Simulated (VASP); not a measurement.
Method: PBE GGA, VASP's PBE PAW potentials (set 64) (plane waves; VASP 6.6.1).

Input for VASP

**KPOINTS**
```
Automatic mesh
0
Gamma
8 8 8
0 0 0
```

File POSCAR:
```
GaP
1
    0.0000000000     2.7802029779     2.7802029779
    2.7802029779     0.0000000000     2.7802029779
    2.7802029779     2.7802029779     0.0000000000
Ga P
1 1
Direct
  0.0000000000   0.0000000000   0.0000000000
  0.2500000000   0.2500000000   0.2500000000
```

INCAR:
```
SYSTEM=GaP
PREC=Accurate; ENCUT=520; LREAL=F
LASPH=T
EDIFF=1E-7; NELM=100; ALGO=Normal
LMAXMIX=4
ISMEAR=0; SIGMA=0.05
GGA=PE
ISIF=2
LWAVE=F; LCHARG=F
```

POTCAR, in this order: Ga_d P (PBE.64 set). Program: vasp_std.

What will the output report for the number of irreducible k-points (NKPTS), largest plane-wave count, number of space-group operations, FFT grid (NGX, NGY, NGZ)?

| Item | Value |
|---|---|
| number of irreducible k-points (NKPTS) | 29 |
| largest plane-wave count | 1174 |
| number of space-group operations | 24 |
| FFT grid (NGX, NGY, NGZ) | 30 × 30 × 30 |

The compound is GaP in the zinc blende structure. This cell is one point of a volume scan, at 1.03 of the reference volume.
